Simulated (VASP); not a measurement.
Li2O (antifluorite), at 0.96 of the tabulated volume:

```xyz
3
Lattice="0.0000 2.2788 2.2788 2.2788 0.0000 2.2788 2.2788 2.2788 0.0000" Properties=species:S:1:pos:R:3 pbc="T T T"
Li     1.1394     1.1394     1.1394
Li     3.4182     3.4182     3.4182
O      0.0000     0.0000     0.0000
```

The lowest empty band near X, direction across the valley's axis, from mBJ (TB09) with spin-orbit coupling in VASP (PAW); its two spin partners are averaged. The gap over the points computed is 7.88 eV, and the next band on that side lies 9.09 eV away at the edge.

Run with 520 eV cut-off, 9×9×9 Γ-centred mesh, Gaussian smearing of 0.050 eV, potentials Li_sv O.

```csv
distance from the edge in k (1/Å),distance in energy (meV)
0.025,4.6
0.035,9.0
0.050,18.4
0.070,36.0
```

Q: Fit E(1 + αE) = ħ²k²/2m* (ħ²/2m0 = 3.810 eV Å²) and predict the row at 0.095 1/Å.

A: The rows don't resolve α, so a parabola serves: the electron mass is m* = 0.518 m0, and so 66.3 meV. The run gave 66.2 meV, -0.1 meV from the fit.

Left out are points under 3 meV from the edge, since the levels carry 0.1 meV, and points farther than half the way to the next band.

The compound is Li2O in the antifluorite structure. The cell was not relaxed at this level.
